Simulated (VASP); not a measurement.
# The (0 0 1) face of NbRu in VASP, part 2 of 4

Aim: model the (0 0 1) face of NbRu by a slab and find how far its highest filled level lies below the vacuum. The start is a cell from a database of measured crystal structures.

VASP 6.6.1; r2SCAN; plane waves and PAW (Ru_pv, Nb_sv).

So far. Step 2 (The bulk reference): Energy at zero smearing: -50.72544 eV.

## 3. Surface relaxation

System of this step: NbRu. The cell holds 8 atoms: 4 Ru and 4 Nb. Cell: a = 3.000 Å, b = 3.000 Å, c = 26.830 Å, α = 90.0°, β = 90.0°, γ = 90.0°. It derives from NbRu. The (0 0 1) slab of NbRu, cut from the database cell. Vacuum lies along c.

The free atoms relax, while those held by selective dynamics keep their cut positions.

Input file INCAR:

```
SYSTEM = NbRu
PREC = Normal
ENCUT = 300
EDIFF = 1E-05
NELM = 120
ISMEAR = 1
SIGMA = 0.1
LREAL = .FALSE.
ALGO = Normal
METAGGA = R2SCAN
LASPH = .TRUE.
NBANDS = 66
LORBIT = 11
LWAVE = .FALSE.
LCHARG = .FALSE.
KPAR = 2
IBRION = 2
NSW = 40
ISIF = 2
EDIFFG = -0.03
POTIM = 0.4
MAXMIX = 40
IDIPOL = 3
LDIPOL = .TRUE.
DIPOL = 0.5 0.5 0.5
```

Input file POSCAR:

```
NbRu
1.0
    3.0000000000      0.0000000000      0.0000000000
    0.0000000000      3.0000000000      0.0000000000
    0.0000000000      0.0000000000     26.8300000000
Ru Nb
4 4
Selective dynamics
Direct
    0.5000000000      0.5000000000      0.2795378300  F F F
    0.5000000000      0.5000000000      0.4055162100  F F F
    0.5000000000      0.5000000000      0.5314946000  T T T
    0.5000000000      0.5000000000      0.6574729800  T T T
    0.0000000000      0.0000000000      0.3425270200  F F F
    0.0000000000      0.0000000000      0.4685054000  F F F
    0.0000000000      0.0000000000      0.5944837900  T T T
    0.0000000000      0.0000000000      0.7204621700  T T T
```

Input file KPOINTS:

```
Automatic mesh
0
Gamma
9 9 1
0 0 0
```

The projector-augmented-wave data sets are Ru_pv and Nb_sv (PBE family, release 64).

Launch:

```console
mpirun -np 2 vasp_std
```

What it wrote:

```text
[banner, memory and clock lines left out]
running    2 mpi-ranks, on    1 nodes
 distrk:  each k-point on    1 cores,    2 groups
 distr:  one band on    1 cores,    1 groups

 POSCAR found type information on POSCAR RuNb
 POSCAR found :  2 types and       8 ions
 [... a notice as in an earlier step ...]

 LDA part: xc-table for (None), standard interpolation
 POSCAR, INCAR and KPOINTS ok, starting setup
 FFT: planning ... GRIDC
 FFT: planning ... GRID_SOFT
 FFT: planning ... GRID
 WAVECAR not read
 entering main loop
       N       E                     dE             d eps       ncg     rms          rms(c)
DAV:   1     0.784281104706E+03    0.78428E+03   -0.53589E+04  2468   0.112E+03
DAV:   2    -0.172988422785E+03   -0.95727E+03   -0.92607E+03  2256   0.465E+02
DAV:   3    -0.241478617408E+03   -0.68490E+02   -0.66367E+02  3384   0.971E+01
DAV:   4    -0.248636597530E+03   -0.71580E+01   -0.70512E+01  3568   0.241E+01
DAV:   5    -0.249118165921E+03   -0.48157E+00   -0.47916E+00  2966   0.646E+00    0.341E+01
DAV:   6    -0.295012636818E+03   -0.45894E+02   -0.44130E+02  3200   0.798E+01    0.566E+01
DAV:   7    -0.238750245091E+03    0.56262E+02   -0.11100E+03  3134   0.653E+01    0.567E+01
DAV:   8    -0.201348125873E+03    0.37402E+02   -0.24279E+02  2704   0.515E+01    0.161E+01
DAV:   9    -0.204746786198E+03   -0.33987E+01   -0.85499E+01  2992   0.317E+01    0.167E+01
DAV:  10    -0.200720705410E+03    0.40261E+01   -0.51326E+01  2984   0.224E+01    0.962E+00
DAV:  11    -0.200192589090E+03    0.52812E+00   -0.20583E+01  2984   0.134E+01    0.900E+00
DAV:  12    -0.199935892877E+03    0.25670E+00   -0.10878E+01  2734   0.864E+00    0.748E+00
DAV:  13    -0.199748202634E+03    0.18769E+00   -0.74995E-01  2768   0.325E+00    0.640E+00
DAV:  14    -0.199898346004E+03   -0.15014E+00   -0.45338E-01  2654   0.256E+00    0.644E+00
DAV:  16    -0.199539840413E+03    0.46405E+00   -0.18972E+00  3024   0.394E+00    0.350E+00
DAV:  17    -0.199510942735E+03    0.28898E-01   -0.14875E-01  2490   0.145E+00    0.276E+00
DAV:  18    -0.199519179734E+03   -0.82370E-02   -0.62143E-02  2656   0.611E-01    0.275E+00
DAV:  19    -0.199514000858E+03    0.51789E-02   -0.44283E-03  2816   0.203E-01    0.272E+00
DAV:  20    -0.199512076309E+03    0.19245E-02   -0.36020E-03  2560   0.149E-01    0.263E+00
DAV:  21    -0.199526415365E+03   -0.14339E-01   -0.21157E-01  2428   0.130E+00    0.187E+00
DAV:  22    -0.199493103481E+03    0.33312E-01   -0.36169E-02  2992   0.577E-01    0.149E+00
DAV:  23    -0.199499276069E+03   -0.61726E-02   -0.52716E-03  2680   0.255E-01    0.135E+00
DAV:  24    -0.199488404909E+03    0.10871E-01   -0.71357E-03  2872   0.305E-01    0.103E+00
DAV:  25    -0.199476573561E+03    0.11831E-01   -0.24279E-02  2734   0.390E-01    0.509E-01
DAV:  26    -0.199481189164E+03   -0.46156E-02   -0.39106E-03  2670   0.237E-01    0.454E-01
DAV:  27    -0.199476837442E+03    0.43517E-02   -0.75526E-03  2440   0.203E-01    0.242E-01
DAV:  28    -0.199477500958E+03   -0.66352E-03   -0.19893E-03  2832   0.129E-01    0.171E-01
DAV:  29    -0.199477091917E+03    0.40904E-03   -0.30542E-03  2648   0.107E-01    0.714E-02
DAV:  30    -0.199477484774E+03   -0.39286E-03   -0.36598E-04  2480   0.724E-02    0.628E-02
DAV:  31    -0.199477521552E+03   -0.36778E-04   -0.16441E-04  2472   0.419E-02    0.479E-02
DAV:  32    -0.199477598342E+03   -0.76790E-04   -0.38245E-05  1844   0.290E-02    0.393E-02
DAV:  33    -0.199477636805E+03   -0.38463E-04   -0.22374E-05  1540   0.222E-02    0.317E-02
DAV:  34    -0.199477699299E+03   -0.62495E-04   -0.15674E-05  1492   0.160E-02    0.285E-02
DAV:  35    -0.199477801566E+03   -0.10227E-03   -0.20488E-05  1500   0.202E-02    0.185E-02
DAV:  36    -0.199477813177E+03   -0.11611E-04   -0.16419E-05  1450   0.159E-02    0.146E-02
DAV:  37    -0.199477848788E+03   -0.35611E-04   -0.72367E-06  1324   0.144E-02    0.139E-02
DAV:  38    -0.199477848413E+03    0.37504E-06   -0.53170E-06  1286   0.137E-02
   1 F= -.19947785E+03 E0= -.19947567E+03  d E =-.199478E+03
 curvature:   0.00 expect dE= 0.000E+00 dE for cont linesearch  0.000E+00
 trial: gam= 0.00000 g(F)=  0.126E-01 g(S)=  0.000E+00 ort = 0.000E+00 (trialstep = 0.100E+01)
 search vector abs. value=  0.126E-01
 bond charge predicted
       N       E                     dE             d eps       ncg     rms          rms(c)
DAV:   1    -0.199457438680E+03    0.20410E-01   -0.36664E+00  2236   0.120E+01    0.351E-01
DAV:   2    -0.199488698789E+03   -0.31260E-01   -0.23684E-01  1998   0.218E+00    0.223E-01
DAV:   3    -0.199489611254E+03   -0.91246E-03   -0.10864E-02  3192   0.391E-01    0.155E-01
DAV:   4    -0.199489392059E+03    0.21920E-03   -0.25895E-03  2524   0.131E-01    0.725E-02
DAV:   5    -0.199489828335E+03   -0.43628E-03   -0.19817E-03  2366   0.136E-01    0.792E-02
DAV:   6    -0.199489553719E+03    0.27462E-03   -0.21357E-03  2348   0.107E-01    0.450E-02
DAV:   7    -0.199489640544E+03   -0.86824E-04   -0.15029E-04  2094   0.404E-02    0.235E-02
DAV:   8    -0.199489671882E+03   -0.31338E-04   -0.38687E-05  1832   0.242E-02    0.215E-02
DAV:   9    -0.199489664176E+03    0.77062E-05   -0.19648E-05  1424   0.159E-02
   2 F= -.19948966E+03 E0= -.19948786E+03  d E =-.118158E-01
[... from here on, the cycles between the ionic steps are left out ...]
   3 F= -.19951633E+03 E0= -.19951493E+03  d E =-.384862E-01
   4 F= -.19953060E+03 E0= -.19953017E+03  d E =-.527483E-01
   5 F= -.19953342E+03 E0= -.19953320E+03  d E =-.555727E-01
   6 F= -.19953397E+03 E0= -.19953382E+03  d E =-.561193E-01
   7 F= -.19954304E+03 E0= -.19954302E+03  d E =-.907607E-02
   8 F= -.19954411E+03 E0= -.19954421E+03  d E =-.101376E-01
   9 F= -.19954840E+03 E0= -.19954879E+03  d E =-.429694E-02
  10 F= -.19954841E+03 E0= -.19954882E+03  d E =-.430940E-02
  11 F= -.19954927E+03 E0= -.19954966E+03  d E =-.859735E-03
  12 F= -.19954932E+03 E0= -.19954973E+03  d E =-.909882E-03
  13 F= -.19954931E+03 E0= -.19954971E+03  d E =-.900237E-03
  14 F= -.19954970E+03 E0= -.19955007E+03  d E =-.381901E-03
  15 F= -.19954970E+03 E0= -.19955006E+03  d E =-.381092E-03
  16 F= -.19954975E+03 E0= -.19955009E+03  d E =-.430816E-03
  17 F= -.19954975E+03 E0= -.19955005E+03  d E =-.431256E-03
  18 F= -.19954973E+03 E0= -.19955007E+03  d E =-.413776E-03
 curvature:  -3.98 expect dE=-0.538E-03 dE for cont linesearch -0.150E-07
 trial: gam= 0.87867 g(F)=  0.135E-03 g(S)=  0.000E+00 ort =-0.848E-06 (trialstep = 0.222E+01)
 search vector abs. value=  0.281E-03
 bond charge predicted
       N       E                     dE             d eps       ncg     rms          rms(c)
DAV:   1    -0.199546396875E+03    0.33239E-02   -0.33209E-01  2118   0.384E+00    0.106E-01
DAV:   2    -0.199549804590E+03   -0.34077E-02   -0.23528E-02  1996   0.745E-01    0.626E-02
DAV:   3    -0.199550056772E+03   -0.25218E-03   -0.10586E-03  3162   0.137E-01    0.378E-02
DAV:   4    -0.199550025487E+03    0.31285E-04   -0.12338E-04  2332   0.609E-02    0.217E-02
DAV:   5    -0.199550041850E+03   -0.16363E-04   -0.33403E-05  1706   0.325E-02    0.128E-02
DAV:   6    -0.199550025941E+03    0.15908E-04   -0.11413E-05  1390   0.176E-02    0.111E-02
DAV:   7    -0.199550084569E+03   -0.58628E-04   -0.20405E-05  1536   0.269E-02    0.898E-03
DAV:   8    -0.199550055795E+03    0.28774E-04   -0.60814E-06  1202   0.150E-02    0.540E-03
DAV:   9    -0.199550074806E+03   -0.19011E-04   -0.36239E-06  1144   0.109E-02    0.452E-03
DAV:  10    -0.199550080075E+03   -0.52683E-05   -0.18676E-06  1136   0.841E-03
  19 F= -.19955008E+03 E0= -.19955044E+03  d E =-.351344E-03
 trial-energy change:   -0.000351  1 .order   -0.000222   -0.000298   -0.000146
 step:   2.5333(harm=  4.3524)  dis= 0.00539  next Energy=  -199.550091 (dE=-0.362E-03)
 reached required accuracy - stopping structural energy minimisation
```

Elapsed: 19 min, on 2 MPI ranks of AMD EPYC 9R14 (Zen 4), shared host; peak memory 0.39 GiB; 37 min of CPU time.

Parts of OUTCAR (step 3):

```text
  LATTYP: Found a simple tetragonal cell.
 ALAT       =     3.0000000000
 C/A-ratio  =     8.9433333333

 Subroutine GETGRP returns: Found  8 space group operations
 (whereof  8 operations were pure point group operations)

The static configuration has the point symmetry C_4v.

 Found     15 irreducible k-points:

   k-points           NKPTS =     15   k-points in BZ     NKDIM =     15   number of bands    NBANDS=     66

   dimension x,y,z NGX =    14 NGY =   14 NGZ =  120
   dimension x,y,z NGXF=    28 NGYF=   28 NGZF=  240

   ENCUT  =  300.0 eV  22.05 Ry    4.70 a.u.   4.24  4.24 37.89*2*pi/ulx,y,z

   NELECT =     108.0000    total number of electrons

 dipolmoment           0.000000      0.000000      0.020884 electrons x Angstroem

 E-fermi :   4.3412

 k-point     1 :       0.0000    0.0000    0.0000
  band No.  band energies     occupation
    ...
     52       3.4605      2.00000
     53       3.5951      2.00000
     54       3.9614      2.00000
     55       3.9785      2.00000
     56       4.3249      1.27262
     57       4.4849     -0.06070
     58       4.5559     -0.00969
     59       5.0574     -0.00000
     60       5.4441     -0.00000
     61       5.4441     -0.00000
    ...

 k-point     2 :       0.1111    0.0000    0.0000
  band No.  band energies     occupation
    ...
     53       3.6100      2.00000
     54       4.0705      2.00087
     55       4.2169      2.07081
     56       4.2931      1.71954
     57       4.3142      1.44003
     58       4.6120     -0.00087
     59       4.7337     -0.00000
     60       5.3908     -0.00000
     61       5.8393     -0.00000
     62       5.9798     -0.00000
    ...

  Total       -0.4340986     -0.4340986     -2.9930982      0.0000000      0.0000000     -0.0000000
  in kB       -2.8802870     -2.8802870    -19.8595027      0.0000000      0.0000000     -0.0000000
  external PRESSURE =      -8.5400256 kB  Pullay stress =       0.0000000 kB

  energy-cutoff  :      300.00
  volume of cell :      241.47
      direct lattice vectors                 reciprocal lattice vectors
     3.000000000  0.000000000  0.000000000     0.333333333  0.000000000  0.000000000
     0.000000000  3.000000000  0.000000000     0.000000000  0.333333333  0.000000000
     0.000000000  0.000000000 26.830000000     0.000000000  0.000000000  0.037271711

 POSITION                                       TOTAL-FORCE (eV/Angst)
 -----------------------------------------------------------------------------------
      1.50000      1.50000      7.50000         0.000000      0.000000      2.155189
      1.50000      1.50000     10.88000         0.000000     -0.000000     -0.234443
      1.50000      1.50000     14.43926         0.000000     -0.000000      0.007437
      1.50000      1.50000     17.68444         0.000000     -0.000000     -0.000886
      0.00000      0.00000      9.19000         0.000000     -0.000000     -2.452021
      0.00000      0.00000     12.57000         0.000000     -0.000000      0.501142
      0.00000      0.00000     16.04246        -0.000000     -0.000000     -0.002615
      0.00000      0.00000     19.45398        -0.000000      0.000000      0.026196
 -----------------------------------------------------------------------------------
    total drift:                                0.000000      0.000000     -0.001122

  FREE ENERGIE OF THE ION-ELECTRON SYSTEM (eV)
  ---------------------------------------------------
  free  energy   TOTEN  =      -199.5500800748 eV

  energy  without entropy=     -199.5511587250  energy(sigma->0) =     -199.55043962

 reached required accuracy - stopping structural energy minimisation

 vacuum level on the upper side and lower side of the slab         9.028         8.629

 total charge
# of ion       s       p       d       tot
------------------------------------------
    1        0.373   6.112   6.070  12.555
    2        0.430   6.269   6.100  12.799
    3        0.417   6.280   6.051  12.748
    4        0.425   6.289   6.030  12.744
    5        2.225   6.044   2.344  10.613
    6        2.213   6.033   2.343  10.589
    7        2.236   6.064   2.372  10.672
    8        2.199   5.964   2.395  10.557
--------------------------------------------------
tot         10.518  49.054  33.706  93.278

[... 7 further parts left out ...]
```

CONTCAR:

```
NbRu
   1.00000000000000
     3.0000000000000000    0.0000000000000000    0.0000000000000000
     0.0000000000000000    3.0000000000000000    0.0000000000000000
     0.0000000000000000    0.0000000000000000   26.8299999999999983
  Ru              Nb
     4     4
Selective dynamics
Direct
     0.5000000000000000    0.5000000000000000    0.2795378300000024   F   F   F
     0.5000000000000000    0.5000000000000000    0.4055162100000018   F   F   F
     0.5000000000000000    0.5000000000000000    0.5381758716517807   T   T   T
     0.5000000000000000    0.5000000000000000    0.6591292228030466   T   T   T
     0.0000000000000000    0.0000000000000000    0.3425270199999986   F   F   F
     0.0000000000000000    0.0000000000000000    0.4685053999999980   F   F   F
     0.0000000000000000    0.0000000000000000    0.5979300814801023   T   T   T
     0.0000000000000000    0.0000000000000000    0.7250830677344995   T   T   T
```

The run keeps the 8 symmetry operations of its start, so it cannot find a distortion of lower symmetry.

Relaxation path:

| step | energy less that of the first step (eV) | largest force (eV/Å) |
| --- | --- | --- |
| 1 | 0.0000 | 0.5246 |
| 2 | -0.0118 | 0.4491 |
| 3 | -0.0385 | 0.2580 |
| 4 | -0.0527 | 0.3677 |
| 5 | -0.0556 | 0.3410 |
| 6 | -0.0561 | 0.3483 |
| 7 | -0.0652 | 0.1941 |
| 8 | -0.0663 | 0.2204 |
| 9 | -0.0706 | 0.1300 |
| 10 | -0.0706 | 0.1322 |
| 11 | -0.0714 | 0.0665 |
| 12 | -0.0715 | 0.0408 |
| 13 | -0.0715 | 0.0489 |
| 14 | -0.0718 | 0.0338 |
| 15 | -0.0718 | 0.0333 |
| 16 | -0.0719 | 0.0334 |
| 17 | -0.0719 | 0.0407 |
| 18 | -0.0719 | 0.0456 |
| 19 | -0.0722 | 0.0262 |

The atoms that moved most (Å):

| atom | dx | dy | dz | length |
| --- | --- | --- | --- | --- |
| Ru3 | 0.000 | 0.000 | 0.179 | 0.179 |
| Nb8 | 0.000 | 0.000 | 0.124 | 0.124 |
| Nb7 | 0.000 | 0.000 | 0.092 | 0.092 |
| Ru4 | 0.000 | 0.000 | 0.044 | 0.044 |

The relaxed structure:

```xyz
8
Lattice="3.0000 0.0000 0.0000 0.0000 3.0000 0.0000 0.0000 0.0000 26.8300" Properties=species:S:1:pos:R:3
Ru    1.5000    1.5000    7.5000
Ru    1.5000    1.5000   10.8800
Ru    1.5000    1.5000   14.4393
Ru    1.5000    1.5000   17.6844
Nb    0.0000    0.0000    9.1900
Nb    0.0000    0.0000   12.5700
Nb    0.0000    0.0000   16.0425
Nb    0.0000    0.0000   19.4540
```

Numbers from this step:

```yaml
electronic_cycles: 178
electrons: 108
free_energy_toten: -199.5501 eV
energy_at_zero_smearing: -199.5504 eV
fermi_energy: 4.341 eV
dipole_moment: 0, 0, 0.02088 e·Å
```

The run ended after 19 ionic steps, 0.072 eV below its first step, once the forces on the free atoms met EDIFFG = -0.03.

Only the dipole across the slab is computed (IDIPOL = 3); zeros along the plane are no results.

VASP counts the dipole in electrons times Å, so a positive number points the physical dipole along −c.

(Continued in part 3 of 4.)

[Lines on the potential files, build, host, timing and source positions are cut from VASP's logs without a mark.]

[Logs are printed without paths, hosts, clocks, repeated set-up lines and the standing remarks that a program may print on its own settings, such as how far it seeks lower states.]

[Hosts, paths, dates, database ids (printed as entryN), source tags and the programs' standing remarks are cut or masked in the printed files.]

[In band tables of VASP the shares of atoms and orbitals are scaled to a sum of 1 inside the atoms' spheres.]

[Runs that stopped without an error message from VASP are left out.]
